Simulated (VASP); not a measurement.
Data:

```
CELL_PARAMETERS angstrom
      0.00000     3.19801     3.19801
      3.19801     0.00000     3.19801
      3.19801     3.19801     0.00000
ATOMIC_POSITIONS crystal
  Na 0.00000 0.00000 0.00000
  I  0.50000 0.50000 0.50000
```

Method: PBEsol GGA, VASP's PBE PAW potentials (set 64) (plane waves; VASP). Run with 480 eV cut-off, 8×8×8 Γ-centred mesh, Gaussian smearing of 0.050 eV, potentials Na_pv I.

Unless said otherwise, spin-orbit coupling is left out, though it shifts the bands of the heavy elements here.

Each row applies one change to this cell, which was relaxed at other settings and keeps the small stress of the first row; at a fixed cut-off the stress holds a Pulay part, so it need not integrate to ΔE exactly. Stress is in GPa, positive when the cell is compressed; gaps are those on the k-mesh, and 0.00 means metallic.

```tsv
change	ΔE (meV/atom)	σxx	σyy	σzz	largest shear component, with its sign (GPa)	gap (eV)
none	0.0	0.07	0.07	0.07	0.00	3.60
biaxial strain of +3.0 % in the xy plane	?	?	?	?	?	?
shear strain γ_yz = +0.5 %	0.0	0.07	0.07	0.07	-0.03	3.59
shear strain γ_xy = -1.0 %	0.1	0.07	0.07	0.07	0.07	3.58
isotropic strain of -0.5 %	0.7	0.34	0.34	0.34	0.00	3.64
biaxial strain of -4.0 % in the xz plane	?	?	?	?	?	?
```

Problem. Complete the blanks.

Solution. 
- biaxial strain of +3.0 % in the xy plane, ΔE (meV/atom): 6.0
- biaxial strain of +3.0 % in the xy plane, σxx: -1.01
- biaxial strain of +3.0 % in the xy plane, σyy: -1.01
- biaxial strain of +3.0 % in the xy plane, σzz: -0.36
- biaxial strain of +3.0 % in the xy plane, largest shear component, with its sign (GPa): 0.00
- biaxial strain of +3.0 % in the xy plane, gap (eV): 3.44
- biaxial strain of -4.0 % in the xz plane, ΔE (meV/atom): 19.0
- biaxial strain of -4.0 % in the xz plane, σxx: 2.48
- biaxial strain of -4.0 % in the xz plane, σyy: 0.75
- biaxial strain of -4.0 % in the xz plane, σzz: 2.48
- biaxial strain of -4.0 % in the xz plane, largest shear component, with its sign (GPa): 0.00
- biaxial strain of -4.0 % in the xz plane, gap (eV): 3.81

Failed runs are left out, and for metals the shear rows, which the mesh's noise covers.

The compound is NaI in the rock salt structure.
